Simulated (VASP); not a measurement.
A convergence study with VASP on SrO (rock salt): one setting is varied, all else stays as given below, so the limit is that of these other settings. The cell's lengths are 1 % over those of the tabulated start and one atom is moved, so it is off equilibrium.

```yaml
crystal:
  lattice:
    - [0.00000, 2.60580, 2.60580]
    - [2.60580, 0.00000, 2.60580]
    - [2.60580, 2.60580, 0.00000]
  atoms:
    - { symbol: Sr, position: [0.00000, 0.00000, 0.00000] }
    - { symbol: O, position: [0.48837, 0.51163, 0.51163] }
```

Computed with PBE GGA, VASP's PBE PAW potentials (set 64) (plane waves; VASP). The tightest run used: 1000 eV cut-off, 10×10×10 Γ-centred mesh, Gaussian smearing of 0.050 eV, potentials Sr_sv O.

Gaps are read on the run's mesh, which can miss a band edge.

The settings run are ENCUT = 250; ENCUT = 300; ENCUT = 350; ENCUT = 400; ENCUT = 450; ENCUT = 500; ENCUT = 550; ENCUT = 600; ENCUT = 650; ENCUT = 700; ENCUT = 750; ENCUT = 800; ENCUT = 850; ENCUT = 1000. From which on does the stress (every component) stay within 0.5 GPa of the tightest run?

From ENCUT = 500 on: it is off by 0.13 there and by no more than 0.5 in any finer run, while ENCUT = 450 is off by 0.76.
```tsv
setting	E (eV/atom)	pressure (GPa)	gap on the mesh (eV)	plane waves	difference judged (GPa)
ENCUT = 250	-6.1878	-45.76	3.516	332	45.65
ENCUT = 300	-6.1020	-21.26	3.336	444	21.13
ENCUT = 350	-6.0496	-8.62	3.328	544	8.48
ENCUT = 400	-6.0333	-3.11	3.303	656	2.97
ENCUT = 450	-6.0276	-0.90	3.294	785	0.76
ENCUT = 500	-6.0259	-0.28	3.293	934	0.13
ENCUT = 550	-6.0260	-0.22	3.293	1056	0.08
ENCUT = 600	-6.0267	-0.31	3.295	1243	0.16
ENCUT = 650	-6.0274	-0.35	3.295	1363	0.20
ENCUT = 700	-6.0281	-0.33	3.296	1524	0.18
ENCUT = 750	-6.0285	-0.27	3.296	1676	0.12
ENCUT = 800	-6.0287	-0.21	3.296	1849	0.06
ENCUT = 850	-6.0288	-0.17	3.296	2012	0.02
ENCUT = 1000	-6.0287	-0.15	3.296	2637	0.00
```

Left out are rungs that failed or repeat a setting and relaxations that didn't move; long series are thinned to 24 rows.

The compound is SrO in the rock salt structure. The cell was not relaxed at this level, it is distorted from the ideal structure.
